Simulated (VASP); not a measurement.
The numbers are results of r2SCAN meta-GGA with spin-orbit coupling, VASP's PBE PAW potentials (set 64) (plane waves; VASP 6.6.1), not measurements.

VASP ran on this input.

POSCAR:
```
Mg3Sb2
1
    2.2838450970    -3.9557359042     0.0000000000
    2.2838450970     3.9557359042    -0.0000000000
    0.0000000000    -0.0000000000     7.2409554465
Mg Sb
3 2
Direct
  0.0000000000   0.0000000000   1.0000000000
  0.3333330000   0.6666670000   0.6336996144
  0.6666670000   0.3333330000   0.3663003856
  0.3333330000   0.6666670000   0.2283244740
  0.6666670000   0.3333330000   0.7716755260
```

KPOINTS:
```
Regular mesh
0
gamma
 5 5 3
0 0 0
```

**INCAR**
```
ALGO=Normal
EDIFF=1E-6
ENCUT=400
GGA_COMPAT=.FALSE.
ISMEAR=0
LASPH=.TRUE.
LCHARG=.FALSE.
LMAXMIX=4
LMIXTAU=.TRUE.
LREAL=.FALSE.
LSORBIT=.TRUE.
LWAVE=.FALSE.
MAGMOM=15*0
METAGGA=R2SCAN
NELM=100
PREC=Accurate
SIGMA=0.05
SYSTEM=Mg3Sb2
```

KPOINTS_OPT:
```
k-points along high-symmetry lines
5
Line-mode
Reciprocal
  0.000000   0.000000   0.000000 ! GAMMA
  0.500000  -0.000000   0.000000 ! M

  0.500000  -0.000000   0.000000 ! M
  0.333333   0.333333   0.000000 ! K

  0.333333   0.333333   0.000000 ! K
  0.000000   0.000000   0.000000 ! GAMMA

  0.000000   0.000000   0.000000 ! GAMMA
  0.000000   0.000000   0.500000 ! A

  0.000000   0.000000   0.500000 ! A
  0.500000  -0.000000   0.500000 ! L

  0.500000  -0.000000   0.500000 ! L
  0.333333   0.333333   0.500000 ! H

  0.333333   0.333333   0.500000 ! H
  0.000000   0.000000   0.500000 ! A

  0.500000  -0.000000   0.500000 ! L
  0.500000  -0.000000   0.000000 ! M

  0.333333   0.333333   0.500000 ! H
  0.333333   0.333333   0.000000 ! K
```

POTCAR, in this order: Mg Sb (PBE.64 set). Program: vasp_ncl.

The resulting files:

**OSZICAR**
```
       N       E                     dE             d eps       ncg     rms          rms(c)
DAV:   1    -0.636358481438E+01   -0.63636E+01   -0.45617E+03   576   0.853E+02
DAV:   2    -0.640973171295E+02   -0.57734E+02   -0.53673E+02   720   0.137E+02
DAV:   3    -0.680443166911E+02   -0.39470E+01   -0.38641E+01   752   0.373E+01
DAV:   4    -0.681087989200E+02   -0.64482E-01   -0.64423E-01   696   0.554E+00
DAV:   5    -0.681100842321E+02   -0.12853E-02   -0.12853E-02   776   0.910E-01    0.469E+00
DAV:   6    -0.668029423274E+02    0.13071E+01   -0.10564E+00   656   0.563E+00    0.332E+00
DAV:   7    -0.661664395901E+02    0.63650E+00   -0.38878E-01   664   0.437E+00    0.212E+00
DAV:   8    -0.662217672919E+02   -0.55328E-01   -0.16948E-01   664   0.242E+00    0.815E-01
DAV:   9    -0.663017885708E+02   -0.80021E-01   -0.16135E-01   640   0.347E+00    0.300E-01
DAV:  10    -0.662962382215E+02    0.55503E-02   -0.15609E-02   632   0.807E-01    0.156E-01
DAV:  11    -0.663253826401E+02   -0.29144E-01   -0.16756E-02   608   0.107E+00    0.891E-02
DAV:  12    -0.663275338868E+02   -0.21512E-02   -0.20281E-03   688   0.394E-01    0.690E-02
DAV:  13    -0.663275758065E+02   -0.41920E-04   -0.46260E-05   680   0.522E-02    0.684E-02
DAV:  14    -0.663271905328E+02    0.38527E-03   -0.38408E-04   624   0.145E-01    0.259E-02
DAV:  15    -0.663276250646E+02   -0.43453E-03   -0.30106E-04   592   0.160E-01    0.500E-02
DAV:  16    -0.663276427439E+02   -0.17679E-04   -0.20464E-05   696   0.368E-02    0.362E-02
DAV:  17    -0.663276456059E+02   -0.28621E-05   -0.18328E-06   584   0.954E-03    0.257E-02
DAV:  18    -0.663276493780E+02   -0.37720E-05   -0.12542E-05   608   0.257E-02    0.293E-03
DAV:  19    -0.663276496130E+02   -0.23501E-06   -0.63264E-07   392   0.579E-03
   1 F= -.66327650E+02 E0= -.66327650E+02  d E =-.924598E-11  mag=     0.0000    -0.0000    -0.0000
       N       E                     dE             ncg
       N       E                     dE             ncg
       N       E                     dE             ncg
       N       E                     dE             ncg
```

OUTCAR:
```
------------------------ aborting loop because EDIFF is reached ----------------------------------------
  FORCE on cell =-STRESS in cart. coord.  units (eV):
  Direction    XX          YY          ZZ          XY          YZ          ZX
  --------------------------------------------------------------------------------------
  Total        0.0452452      0.0452452     -0.0012183     -0.0000000      0.0000000      0.0000000
  in kB        0.5540680      0.5540681     -0.0149188     -0.0000000      0.0000000      0.0000000
  external PRESSURE =       0.3644058 kB  Pullay stress =       0.0000000 kB
  volume of cell :      130.83
      direct lattice vectors                 reciprocal lattice vectors
     2.283845097 -3.955735904  0.000000000     0.218929034 -0.126398731  0.000000000
     2.283845097  3.955735904  0.000000000     0.218929034  0.126398731  0.000000000
     0.000000000  0.000000000  7.240955447     0.000000000  0.000000000  0.138103322
 POSITION                                       TOTAL-FORCE (eV/Angst)
 -----------------------------------------------------------------------------------
      0.00000      0.00000      0.00000         0.000000     -0.000000      0.000000
      2.28385      1.31858      4.58859         0.000000      0.000000     -0.006103
      2.28385     -1.31858      2.65236         0.000000     -0.000000      0.006103
      2.28385      1.31858      1.65329        -0.000000      0.000000      0.011724
      2.28385     -1.31858      5.58767        -0.000000     -0.000000     -0.011724
 -----------------------------------------------------------------------------------
    total drift:                               -0.000000     -0.000000     -0.000000
  FREE ENERGIE OF THE ION-ELECTRON SYSTEM (eV)
  ---------------------------------------------------
  free  energy   TOTEN  =       -66.3276496130 eV

  energy  without entropy=      -66.3276496130  energy(sigma->0) =      -66.32764961

 Ion:    1  E_soc:     -0.0000468

 Ion:    2  E_soc:     -0.0001214

 Ion:    3  E_soc:     -0.0001214

 Ion:    4  E_soc:     -0.1107542

 Ion:    5  E_soc:     -0.1107542
```
(Selected blocks of OUTCAR.)

The compound is Mg3Sb2 in the a-la2o3 structure. It was relaxed first.
